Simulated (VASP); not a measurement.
All values below come from PBE GGA, VASP's PBE PAW potentials (set 64) (plane waves; VASP).

The input files of a VASP run:

### KPOINTS
```
Automatic mesh
0
Gamma
5 5 1
0 0 0
```

**POSCAR**
```
Al16S
1.0
  5.7074358814   0.0000000000   0.0000000000
  2.8537174425   4.9427846712   0.0000000000
  0.0000000000   0.0000000000  20.9409509635
Al S
16 1
Direct
  0.0000000000   0.0000000000   0.3330980000
  0.5000000000   0.0000000000   0.3330980000
  0.0000000000   0.5000000000   0.3330980000
  0.5000000000   0.5000000000   0.3330980000
  0.1666670000   0.1666670000   0.4443660000
  0.6666670000   0.1666670000   0.4443660000
  0.1666670000   0.6666670000   0.4443660000
  0.6666670000   0.6666670000   0.4443660000
 -0.1666670000   0.3333330000   0.5556340000
  0.3333330000   0.3333330000   0.5556340000
 -0.1666670000   0.8333330000   0.5556340000
  0.3333330000   0.8333330000   0.5556340000
  0.0000000000   0.0000000000   0.6669020000
  0.5000000000   0.0000000000   0.6669020000
  0.0000000000   0.5000000000   0.6669020000
  0.5000000000   0.5000000000   0.6669020000
  0.3333330000   0.3333330000   0.7314270000
```

### INCAR
```
ALGO  =  Normal
DIPOL  =  0.5 0.5 0.5
EDIFF  =  1E-5
EDIFFG  =  -0.03
ENCUT  =  400
GGA  =  PE
IBRION  =  2
IDIPOL  =  3
ISIF  =  2
ISMEAR  =  1
LASPH  =  .TRUE.
LCHARG  =  .FALSE.
LDIPOL  =  .TRUE.
LREAL  =  .FALSE.
LWAVE  =  .TRUE.
NELM  =  100
NELMIN  =  4
NSW  =  50
PREC  =  Normal
SIGMA  =  0.1
SYSTEM  =  Al16S
```

POTCAR, in this order: Al S (PBE.64 set). Program: vasp_std.

Output of the run:

OSZICAR:
```
...
DAV:   8    -0.627417485458E+02    0.18473E-04   -0.22584E-04   568   0.709E-02    0.463E-02
DAV:   9    -0.627417737829E+02   -0.25237E-04   -0.17257E-04   440   0.482E-02    0.414E-02
DAV:  10    -0.627417771292E+02   -0.33462E-05   -0.24541E-05   296   0.233E-02
   6 F= -.62741777E+02 E0= -.62737780E+02  d E =-.124137E+00
       N       E                     dE             d eps       ncg     rms          rms(c)
DAV:   1    -0.627424560068E+02   -0.68222E-03   -0.80471E-01   360   0.353E+00    0.459E-01
DAV:   2    -0.627477497656E+02   -0.52938E-02   -0.69496E-02   512   0.102E+00    0.161E-01
DAV:   3    -0.627474029079E+02    0.34686E-03   -0.21962E-03   560   0.245E-01    0.160E-01
DAV:   4    -0.627477747320E+02   -0.37182E-03   -0.35469E-03   416   0.255E-01    0.117E-01
DAV:   5    -0.627473307436E+02    0.44399E-03   -0.20243E-03   468   0.198E-01    0.767E-02
DAV:   6    -0.627473201520E+02    0.10592E-04   -0.45912E-04   472   0.807E-02    0.420E-02
DAV:   7    -0.627473311450E+02   -0.10993E-04   -0.75970E-05   440   0.368E-02    0.249E-02
DAV:   8    -0.627473335318E+02   -0.23868E-05   -0.23088E-05   320   0.250E-02
   7 F= -.62747334E+02 E0= -.62743122E+02  d E =-.129694E+00
       N       E                     dE             d eps       ncg     rms          rms(c)
DAV:   1    -0.627839115259E+02   -0.36580E-01   -0.13927E+00   360   0.479E+00    0.585E-01
DAV:   2    -0.627934811971E+02   -0.95697E-02   -0.12170E-01   516   0.134E+00    0.228E-01
DAV:   3    -0.627959425233E+02   -0.24613E-02   -0.25748E-02   488   0.736E-01    0.217E-01
DAV:   4    -0.627923102317E+02    0.36323E-02   -0.17060E-02   428   0.583E-01    0.157E-01
DAV:   5    -0.627923023220E+02    0.79097E-05   -0.23307E-03   504   0.201E-01    0.143E-01
DAV:   6    -0.627923247708E+02   -0.22449E-04   -0.24684E-04   524   0.625E-02    0.840E-02
DAV:   7    -0.627923306270E+02   -0.58562E-05   -0.42318E-05   388   0.272E-02
   8 F= -.62792331E+02 E0= -.62788074E+02  d E =-.449971E-01
       N       E                     dE             d eps       ncg     rms          rms(c)
DAV:   1    -0.627860785166E+02    0.62463E-02   -0.88677E+00   360   0.121E+01    0.151E+00
DAV:   2    -0.628478718259E+02   -0.61793E-01   -0.75478E-01   516   0.333E+00    0.700E-01
DAV:   3    -0.628605072080E+02   -0.12635E-01   -0.15530E-01   472   0.183E+00    0.604E-01
DAV:   4    -0.628401831279E+02    0.20324E-01   -0.10458E-01   440   0.144E+00    0.473E-01
DAV:   5    -0.628396969308E+02    0.48620E-03   -0.15071E-02   476   0.519E-01    0.342E-01
DAV:   6    -0.628398307275E+02   -0.13380E-03   -0.22321E-03   560   0.180E-01    0.228E-01
DAV:   7    -0.628398637795E+02   -0.33052E-04   -0.16893E-04   488   0.548E-02    0.117E-01
DAV:   8    -0.628398809313E+02   -0.17152E-04   -0.12731E-04   456   0.454E-02    0.265E-02
DAV:   9    -0.628398913202E+02   -0.10389E-04   -0.45731E-05   392   0.245E-02    0.893E-03
DAV:  10    -0.628398996015E+02   -0.82813E-05   -0.33759E-06   228   0.923E-03
   9 F= -.62839900E+02 E0= -.62836531E+02  d E =-.925661E-01
       N       E                     dE             d eps       ncg     rms          rms(c)
DAV:   1    -0.628502969669E+02   -0.10406E-01   -0.32394E-01   360   0.231E+00    0.280E-01
DAV:   2    -0.628521659445E+02   -0.18690E-02   -0.24992E-02   448   0.688E-01    0.119E-01
DAV:   3    -0.628540428329E+02   -0.18769E-02   -0.23093E-02   452   0.664E-01    0.136E-01
DAV:   4    -0.628512586492E+02    0.27842E-02   -0.98997E-03   528   0.441E-01    0.690E-02
DAV:   5    -0.628513068298E+02   -0.48181E-04   -0.10295E-03   432   0.133E-01    0.519E-02
DAV:   6    -0.628513158321E+02   -0.90023E-05   -0.11004E-04   480   0.453E-02    0.271E-02
DAV:   7    -0.628513207135E+02   -0.48815E-05   -0.60549E-06   240   0.141E-02
  10 F= -.62851321E+02 E0= -.62848235E+02  d E =-.114211E-01
       N       E                     dE             d eps       ncg     rms          rms(c)
DAV:   1    -0.628533820728E+02   -0.20662E-02   -0.19323E-01   364   0.178E+00    0.218E-01
DAV:   2    -0.628544506652E+02   -0.10686E-02   -0.14649E-02   456   0.526E-01    0.897E-02
DAV:   3    -0.628556399200E+02   -0.11893E-02   -0.13481E-02   444   0.508E-01    0.105E-01
DAV:   4    -0.628539455995E+02    0.16943E-02   -0.60004E-03   520   0.344E-01    0.519E-02
DAV:   5    -0.628539781161E+02   -0.32517E-04   -0.63355E-04   452   0.103E-01    0.401E-02
DAV:   6    -0.628539822949E+02   -0.41788E-05   -0.61861E-05   440   0.345E-02
  11 F= -.62853982E+02 E0= -.62851138E+02  d E =-.140827E-01
       N       E                     dE             d eps       ncg     rms          rms(c)
DAV:   1    -0.628576407422E+02   -0.36626E-02   -0.16923E-01   368   0.176E+00    0.259E-01
DAV:   2    -0.628596271909E+02   -0.19864E-02   -0.20131E-02   456   0.613E-01    0.129E-01
DAV:   3    -0.628608126261E+02   -0.11854E-02   -0.22820E-02   436   0.657E-01    0.132E-01
DAV:   4    -0.628585821908E+02    0.22304E-02   -0.82690E-03   512   0.401E-01    0.781E-02
DAV:   5    -0.628586062204E+02   -0.24030E-04   -0.73673E-04   440   0.116E-01    0.622E-02
DAV:   6    -0.628586136534E+02   -0.74330E-05   -0.98927E-05   472   0.457E-02
  12 F= -.62858614E+02 E0= -.62856132E+02  d E =-.463136E-02
       N       E                     dE             d eps       ncg     rms          rms(c)
DAV:   1    -0.628587075220E+02   -0.10130E-03   -0.17730E-02   372   0.572E-01    0.925E-02
DAV:   2    -0.628589501039E+02   -0.24258E-03   -0.23364E-03   472   0.216E-01    0.543E-02
DAV:   3    -0.628590167995E+02   -0.66696E-04   -0.30377E-03   444   0.236E-01    0.378E-02
DAV:   4    -0.628587934508E+02    0.22335E-03   -0.10196E-03   452   0.140E-01    0.198E-02
DAV:   5    -0.628587945130E+02   -0.10623E-05   -0.99475E-05   456   0.443E-02
  13 F= -.62858795E+02 E0= -.62856423E+02  d E =-.481222E-02
       N       E                     dE             d eps       ncg     rms          rms(c)
DAV:   1    -0.628596473684E+02   -0.85392E-03   -0.25523E-01   368   0.198E+00    0.258E-01
DAV:   2    -0.628612667711E+02   -0.16194E-02   -0.20508E-02   432   0.605E-01    0.100E-01
DAV:   3    -0.628624528545E+02   -0.11861E-02   -0.99793E-03   448   0.436E-01    0.107E-01
DAV:   4    -0.628611446697E+02    0.13082E-02   -0.56833E-03   540   0.331E-01    0.688E-02
DAV:   5    -0.628611303310E+02    0.14339E-04   -0.36798E-04   492   0.945E-02    0.616E-02
DAV:   6    -0.628611320000E+02   -0.16690E-05   -0.72742E-05   488   0.354E-02
  14 F= -.62861132E+02 E0= -.62858858E+02  d E =-.233749E-02
       N       E                     dE             d eps       ncg     rms          rms(c)
DAV:   1    -0.628611406535E+02   -0.10322E-04   -0.52678E-03   376   0.286E-01    0.342E-02
DAV:   2    -0.628611650268E+02   -0.24373E-04   -0.38496E-04   492   0.821E-02    0.152E-02
DAV:   3    -0.628611792835E+02   -0.14257E-04   -0.95943E-05   312   0.446E-02    0.151E-02
DAV:   4    -0.628611648615E+02    0.14422E-04   -0.58709E-05   308   0.354E-02    0.107E-02
DAV:   5    -0.628611690883E+02   -0.42268E-05   -0.12055E-05   232   0.153E-02
  15 F= -.62861169E+02 E0= -.62858918E+02  d E =-.237458E-02
       N       E                     dE             d eps       ncg     rms          rms(c)
DAV:   1    -0.628618186116E+02   -0.65375E-03   -0.52757E-02   368   0.910E-01    0.984E-02
DAV:   2    -0.628620760510E+02   -0.25744E-03   -0.40220E-03   448   0.269E-01    0.475E-02
DAV:   3    -0.628622930824E+02   -0.21703E-03   -0.23332E-03   436   0.209E-01    0.454E-02
DAV:   4    -0.628620231572E+02    0.26993E-03   -0.12212E-03   456   0.155E-01    0.264E-02
DAV:   5    -0.628620211292E+02    0.20280E-05   -0.10224E-04   464   0.494E-02    0.221E-02
DAV:   6    -0.628620221135E+02   -0.98425E-06   -0.16839E-05   240   0.197E-02
  16 F= -.62862022E+02 E0= -.62859802E+02  d E =-.853025E-03
```

**OUTCAR**
```
------------------------ aborting loop because EDIFF is reached ----------------------------------------
  FORCE on cell =-STRESS in cart. coord.  units (eV):
  Direction    XX          YY          ZZ          XY          YZ          ZX
  --------------------------------------------------------------------------------------
  Total       -5.3191029     -5.3191034      0.0846936      0.0000005      0.0000000      0.0000000
  in kB      -14.4257980    -14.4257992      0.2296951      0.0000015      0.0000000      0.0000000
  external PRESSURE =      -9.5406340 kB  Pullay stress =       0.0000000 kB
  volume of cell :      590.76
      direct lattice vectors                 reciprocal lattice vectors
     5.707435881  0.000000000  0.000000000     0.175210028 -0.101157535  0.000000000
     2.853717442  4.942784671  0.000000000     0.000000000  0.202315105  0.000000000
     0.000000000  0.000000000 20.940950964     0.000000000  0.000000000  0.047753323
 POSITION                                       TOTAL-FORCE (eV/Angst)
 -----------------------------------------------------------------------------------
      0.00000      0.00000      6.86318         0.000000     -0.000000      0.003645
      5.70744      4.92605      6.87826         0.000000     -0.000347     -0.009024
      7.11980      2.47976      6.87826        -0.000300      0.000173     -0.009024
      4.29507      2.47976      6.87826         0.000300      0.000173     -0.009024
      1.42270      0.82139      9.26978         0.011110      0.006414      0.003899
      4.28474      0.82139      9.26978        -0.011110      0.006414      0.003899
      2.85372      3.30000      9.26978         0.000000     -0.012828      0.003899
      5.70744      3.29519      9.19859         0.000000     -0.000000      0.003029
      5.70743      1.67734     11.57387        -0.000000      0.004288     -0.000286
      2.85371      1.64759     11.77951         0.000000      0.000000     -0.009185
      7.10853      4.10411     11.57387        -0.003714     -0.002144     -0.000286
      4.30633      4.10411     11.57387         0.003714     -0.002144     -0.000286
      0.00000      0.00000     13.76595         0.000000     -0.000000     -0.006691
      5.70744      4.89206     14.10150        -0.000000      0.009204      0.008463
      7.09037      2.49675     14.10150         0.007971     -0.004602      0.008463
      4.32450      2.49675     14.10150        -0.007971     -0.004602      0.008463
      2.85371      1.64759     15.76692         0.000000      0.000000      0.000046
 -----------------------------------------------------------------------------------
    total drift:                                0.001775      0.001025     -0.002012
  FREE ENERGIE OF THE ION-ELECTRON SYSTEM (eV)
  ---------------------------------------------------
  free  energy   TOTEN  =       -62.8620221135 eV

  energy  without entropy=      -62.8553622841  energy(sigma->0) =      -62.85980217

 reached required accuracy - stopping structural energy minimisation
```
(Selected blocks of OUTCAR.)

CONTCAR:
```
Al16S
   1.00000000000000
     5.7074358814000004    0.0000000000000000    0.0000000000000000
     2.8537174424999998    4.9427846712000001    0.0000000000000000
     0.0000000000000000    0.0000000000000000   20.9409509635000006
  Al              S
    16     1
Direct
     0.0000000000000000    0.0000000000000000    0.3277398574590462
     0.5016933089814903    0.9966133820370190    0.3284597623497236
     0.9966133820370190    0.5016933089814903    0.3284597623497236
     0.5016933089814903    0.5016933089814903    0.3284597623497236
     0.1661805924632093    0.1661805924632093    0.4426627769471863
     0.6676398150735720    0.1661805924632093    0.4426627769471863
     0.1661805924632093    0.6676398150735720    0.4426627769471863
     0.6666669999999968    0.6666669999999968    0.4392631861401223
     0.8303240905767478    0.3393508188465138    0.5526907795916350
     0.3333330000000032    0.3333330000000032    0.5625106152216528
     0.8303240905767478    0.8303240905767478    0.5526907795916350
     0.3393508188465138    0.8303240905767478    0.5526907795916350
     0.0000000000000000    0.0000000000000000    0.6573698559705001
     0.5051309562671945    0.9897380874656105    0.6733935532431954
     0.9897380874656105    0.5051309562671945    0.6733935532431954
     0.5051309562671945    0.5051309562671945    0.6733935532431954
     0.3333330000000032    0.3333330000000032    0.7529228688134538
```

The cell is a thin slab with vacuum, built from Al (fcc): (111) face, S adsorbed.
